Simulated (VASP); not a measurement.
All values below come from PBEsol GGA, VASP's PBE PAW potentials (set 64) (plane waves; VASP 6.6.1).

VASP input:

File KPOINTS:
```
Automatic mesh
0
Gamma
6 6 6
0 0 0
```

### POSCAR
```
LiIrF6
1
    2.4801250000     1.4319010000     4.4511600000
   -2.4801250000     1.4319010000     4.4511600000
    0.0000000000    -2.8638020000     4.4511600000
Li Ir F
1 1 6
Direct
  0.5000000000   0.5000000000   0.5000000000
  0.0000000000   0.0000000000   0.0000000000
  0.2380000000   0.8857000000   0.6372000000
  0.6372000000   0.2380000000   0.8857000000
  0.8857000000   0.6372000000   0.2380000000
  0.7620000000   0.1143000000   0.3628000000
  0.3628000000   0.7620000000   0.1143000000
  0.1143000000   0.3628000000   0.7620000000
```

### INCAR
```
LWAVE = .FALSE.
GGA = PS
SYSTEM = LiIrF6
ISIF = 2   # forces and stress, cell fixed
LMAXMIX = 6   # l cut-off of mixed one-centre charges
ISMEAR = -1   # Fermi-Dirac
LREAL = .FALSE.   # projection in real space or not
ALGO = Normal   # blocked Davidson
SIGMA = 0.1   # width (eV)
ENCUT = 400
PREC = Accurate
NELM = 100
LCHARG = .FALSE.
EDIFF = 1E-6   # SCF stop (eV)
LASPH = .TRUE.   # aspherical one-centre terms
```

POTCAR, in this order: Li_sv Ir F (PBE.64 set). Program: vasp_std.

The run wrote:

OSZICAR:
```
       N       E                     dE             d eps       ncg     rms          rms(c)
DAV:   1     0.467886048169E+03    0.46789E+03   -0.26489E+04  2624   0.140E+03
DAV:   2    -0.116190825483E+02   -0.47951E+03   -0.47166E+03  2976   0.407E+02
DAV:   3    -0.440819109019E+02   -0.32463E+02   -0.32129E+02  3152   0.113E+02
DAV:   4    -0.462109406359E+02   -0.21290E+01   -0.21260E+01  4704   0.196E+01
DAV:   5    -0.462520863119E+02   -0.41146E-01   -0.41144E-01  3096   0.213E+00    0.590E+01
DAV:   6    -0.384961895660E+02    0.77559E+01   -0.26904E+01  3440   0.476E+01    0.302E+01
DAV:   7    -0.382049470422E+02    0.29124E+00   -0.32563E+00  3600   0.179E+01    0.182E+01
DAV:   8    -0.380975529721E+02    0.10739E+00   -0.45837E-01  3800   0.815E+00    0.105E+00
DAV:   9    -0.380812243842E+02    0.16329E-01   -0.48168E-02  3176   0.219E+00    0.366E-01
DAV:  10    -0.380772927127E+02    0.39317E-02   -0.30851E-02  3400   0.195E+00    0.449E-01
DAV:  11    -0.380759900101E+02    0.13027E-02   -0.49809E-03  3360   0.825E-01    0.731E-02
DAV:  12    -0.380760483154E+02   -0.58305E-04   -0.16049E-04  3360   0.802E-02    0.168E-02
DAV:  13    -0.380760519506E+02   -0.36352E-05   -0.87667E-06  3472   0.196E-02    0.142E-02
DAV:  14    -0.380760525047E+02   -0.55406E-06   -0.65419E-07  2064   0.617E-03
   1 F= -.38076053E+02 E0= -.37916326E+02  d E =-.319453E+00
```

**OUTCAR**
```
------------------------ aborting loop because EDIFF is reached ----------------------------------------
  FORCE on cell =-STRESS in cart. coord.  units (eV):
  Direction    XX          YY          ZZ          XY          YZ          ZX
  --------------------------------------------------------------------------------------
  Total        1.1105784      1.1105786      1.0912313      0.0000053      0.0000000     -0.0000000
  in kB       18.7606888     18.7606930     18.4338641      0.0000889      0.0000000     -0.0000000
  external PRESSURE =      18.6517486 kB  Pullay stress =       0.0000000 kB
  volume of cell :       94.84
      direct lattice vectors                 reciprocal lattice vectors
     2.480125000  1.431901000  4.451160000     0.201602742  0.116395384  0.074886846
    -2.480125000  1.431901000  4.451160000    -0.201602742  0.116395384  0.074886846
     0.000000000 -2.863802000  4.451160000     0.000000000 -0.232790768  0.074886846
 POSITION                                       TOTAL-FORCE (eV/Angst)
 -----------------------------------------------------------------------------------
      0.00000      0.00000      6.67674         0.000000     -0.000000      0.000000
      0.00000      0.00000      0.00000         0.000000     -0.000000      0.000000
     -1.60638     -0.21579      7.83805         0.984349      1.391149     -1.201048
      0.99007     -1.28327      7.83805        -1.696945      0.156897     -1.201048
      0.61631      1.49906      7.83805         0.712596     -1.548046     -1.201048
      1.60638      0.21579      5.51543        -0.984349     -1.391149      1.201048
     -0.99007      1.28327      5.51543         1.696945     -0.156897      1.201048
     -0.61631     -1.49906      5.51543        -0.712596      1.548046      1.201048
 -----------------------------------------------------------------------------------
    total drift:                                0.000000     -0.000000      0.000000
  FREE ENERGIE OF THE ION-ELECTRON SYSTEM (eV)
  ---------------------------------------------------
  free  energy   TOTEN  =       -38.0760525047 eV

  energy  without entropy=      -37.7565991816  energy(sigma->0) =      -37.91632584
```
(Selected blocks of OUTCAR.)

OUTCAR:
```
 val. band max:        0.3343044734   @ k =   0.5000   0.5000   0.3333

 cond. band min:       0.3423832512   @ k =  -0.1667   0.3333   0.1667


 Fermi energy:         0.3421326987

 k-point     1 :       0.0000    0.0000    0.0000
  band No.  band energies     occupation
      1     -42.4649      2.00000
      2     -23.6084      2.00000
      3     -22.9969      2.00000
      4     -22.9969      2.00000
      5     -22.5069      2.00000
      6     -22.4522      2.00000
      7     -22.4522      2.00000
      8      -7.4141      2.00000
      9      -7.4141      2.00000
     10      -6.9770      2.00000
     11      -6.6295      2.00000
     12      -6.4803      2.00000
     13      -6.4803      2.00000
     14      -5.2797      2.00000
     15      -5.2797      2.00000
     16      -4.9886      2.00000
     17      -3.8145      2.00000
     18      -3.2335      2.00000
     19      -3.2335      2.00000
     20      -3.1913      2.00000
     21      -3.0560      2.00000
     22      -3.0189      2.00000
     23      -3.0189      2.00000
     24      -2.7839      2.00000
     25      -2.7839      2.00000
     26       0.0483      1.89945
     27       0.2048      1.59587
     28       0.2048      1.59587
     29       4.6338      0.00000
     30       4.6338      0.00000
     31       6.3569      0.00000
     32      11.6851      0.00000

 k-point     2 :       0.1667    0.0000    0.0000
  band No.  band energies     occupation
      1     -42.4649      2.00000
      2     -23.5647      2.00000
      3     -23.0128      2.00000
      4     -23.0016      2.00000
      5     -22.5128      2.00000
      6     -22.4800      2.00000
      7     -22.4456      2.00000
      8      -7.4762      2.00000
      9      -7.4450      2.00000
     10      -6.9351      2.00000
     11      -6.6243      2.00000
     12      -6.4937      2.00000
     13      -6.4504      2.00000
     14      -5.2796      2.00000
     15      -5.0639      2.00000
     16      -4.8526      2.00000
...
```

At this cut-off the stress carries a Pulay error, which pulls relaxed volumes low. The run is neither spin-polarised nor does it include spin-orbit coupling. Ir(V) has a partly filled 5d shell (four electrons in the t2g levels), so the partly filled bands at the Fermi level belong to this forced non-magnetic state and don't show that LiIrF6 is a metal.

The structure comes from a measured LiIrF6 entry of the Crystallography Open Database, whose conditions weren't checked. Its lattice vectors were then scaled by 0.98 at fixed fractional coordinates, so the cell is compressed, with a volume 5.9 % below the entry's. Nothing was relaxed.
